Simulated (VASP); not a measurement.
OSZICAR of a VASP run on CaO (rock salt):

OSZICAR:
```
       N       E                     dE             d eps       ncg     rms          rms(c)
DAV:   1     0.130500886327E+03    0.13050E+03   -0.87022E+03  3000   0.136E+03
DAV:   2    -0.803691679147E+01   -0.13854E+03   -0.13046E+03  3532   0.336E+02
DAV:   3    -0.142913206253E+02   -0.62544E+01   -0.62075E+01  3784   0.752E+01
DAV:   4    -0.145019592538E+02   -0.21064E+00   -0.21046E+00  4492   0.124E+01
DAV:   5    -0.145046480498E+02   -0.26888E-02   -0.26886E-02  3688   0.137E+00    0.858E+00
DAV:   6    -0.128251853831E+02    0.16795E+01   -0.87101E+00  3504   0.277E+01    0.361E+00
DAV:   7    -0.127851692498E+02    0.40016E-01   -0.70850E-01  4228   0.831E+00    0.174E+00
DAV:   8    -0.127858463051E+02   -0.67706E-03   -0.80029E-02  3236   0.325E+00    0.431E-01
DAV:   9    -0.127838268469E+02    0.20195E-02   -0.24533E-02  3832   0.132E+00    0.133E-01
DAV:  10    -0.127842405804E+02   -0.41373E-03   -0.20938E-03  3288   0.466E-01    0.255E-02
DAV:  11    -0.127843053793E+02   -0.64799E-04   -0.35343E-04  4268   0.157E-01    0.306E-02
DAV:  12    -0.127842902108E+02    0.15169E-04   -0.60429E-05  3628   0.855E-02    0.458E-03
DAV:  13    -0.127842901338E+02    0.76940E-07   -0.41927E-06  3900   0.204E-02
   1 F= -.12784290E+02 E0= -.12784290E+02  d E =-.726969E-23
```

Task: Which electronic solver shows in the log?

Result: It is blocked Davidson (ALGO = Normal, or the opening steps of other solvers). The INCAR had ALGO = Normal.

Task: Can the final energy be trusted as converged?

Result: The run converged. It stopped with EDIFF = 1E-6, NELM = 100 (PBE GGA, plane waves, VASP's PBE PAW potentials (set 64)).

The compound is CaO in the rock salt structure. The cell was not relaxed at this level, atoms are displaced from their ideal sites.
